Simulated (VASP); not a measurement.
Calculation: LDA (Ceperley-Alder, Perdew-Zunger), VASP's LDA PAW potentials (set 64) (plane waves; VASP).

Input for VASP

### KPOINTS
```
Automatic mesh
0
Gamma
14 14 14
0 0 0
```

File POSCAR:
```
TaC
1
    0.0000000000     2.1737495414     2.1737495414
    2.1737495414     0.0000000000     2.1737495414
    2.1737495414     2.1737495414     0.0000000000
Ta C
1 1
Direct
  0.0000000000   1.0000000000   0.0000000000
  0.5000000000   0.5000000000   0.5000000000
```

INCAR:
```
ALGO=Normal
EDIFF=1E-6
EDIFFG=-0.02
ENCUT=620
IBRION=2
ISIF=3
ISMEAR=1
LASPH=.True.
LCHARG=.False.
LMAXMIX=6
LREAL=.False.
LWAVE=.False.
NELM=100
NSW=40
PREC=Accurate
PSTRESS=200
SIGMA=0.1
SYSTEM=TaC
```

POTCAR, in this order: Ta_pv C (LDA.64 set). Program: vasp_std.

What VASP printed:

### OSZICAR
```
       N       E                     dE             d eps       ncg     rms          rms(c)
DAV:   1     0.861670136097E+02    0.86167E+02   -0.92636E+03  2288   0.155E+03
DAV:   2    -0.243863900424E+02   -0.11055E+03   -0.10635E+03  2682   0.346E+02
DAV:   3    -0.276739720328E+02   -0.32876E+01   -0.31997E+01  2892   0.530E+01
DAV:   4    -0.277182380212E+02   -0.44266E-01   -0.44045E-01  2640   0.580E+00
DAV:   5    -0.277190142116E+02   -0.77619E-03   -0.77587E-03  2935   0.582E-01    0.287E+01
DAV:   6    -0.243237320337E+02    0.33953E+01   -0.15418E+01  2484   0.323E+01    0.113E+01
DAV:   7    -0.242559201652E+02    0.67812E-01   -0.30269E-01  2488   0.519E+00    0.661E+00
DAV:   8    -0.242241467832E+02    0.31773E-01   -0.55325E-02  2459   0.202E+00    0.324E-01
DAV:   9    -0.242229639831E+02    0.11828E-02   -0.75640E-03  2635   0.566E-01    0.131E-01
DAV:  10    -0.242228230752E+02    0.14091E-03   -0.86078E-04  2587   0.317E-01    0.245E-02
DAV:  11    -0.242228135261E+02    0.95491E-05   -0.46383E-05  2602   0.699E-02    0.125E-02
DAV:  12    -0.242228135940E+02   -0.67932E-07   -0.16502E-06  1818   0.155E-02
   1 F= -.21658460E+02 E0= -.21658507E+02  d E =-.216585E+02
```

OUTCAR:
```
------------------------ aborting loop because EDIFF is reached ----------------------------------------
  FORCE on cell =-STRESS in cart. coord.  units (eV):
  Direction    XX          YY          ZZ          XY          YZ          ZX
  --------------------------------------------------------------------------------------
  Total        2.5626093      2.5626093      2.5626093     -0.0000000      0.0000000     -0.0000000
  in kB      199.8639564    199.8639564    199.8639564     -0.0000000      0.0000000     -0.0000000
  external PRESSURE =      -0.1360436 kB  Pullay stress =     200.0000000 kB
  volume of cell :       20.54
      direct lattice vectors                 reciprocal lattice vectors
     0.000000000  2.173749541  2.173749541    -0.230017300  0.230017300  0.230017300
     2.173749541  0.000000000  2.173749541     0.230017300 -0.230017300  0.230017300
     2.173749541  2.173749541  0.000000000     0.230017300  0.230017300 -0.230017300
  FREE ENERGIE OF THE ION-ELECTRON SYSTEM (eV)
  ---------------------------------------------------
  free  energy   TOTEN  =       -24.2228135940 eV

  energy  without entropy=      -24.2229554118  energy(sigma->0) =      -24.22286087
  enthalpy is  TOTEN    =       -21.6584599406 eV   P V=        2.5643536533

 reached required accuracy - stopping structural energy minimisation
```
(Selected blocks of OUTCAR.)

The compound is TaC in the rock salt structure. It was relaxed first under an external pressure of 20 GPa. The electron count is odd and the run is not spin-polarised, which forces a metal.
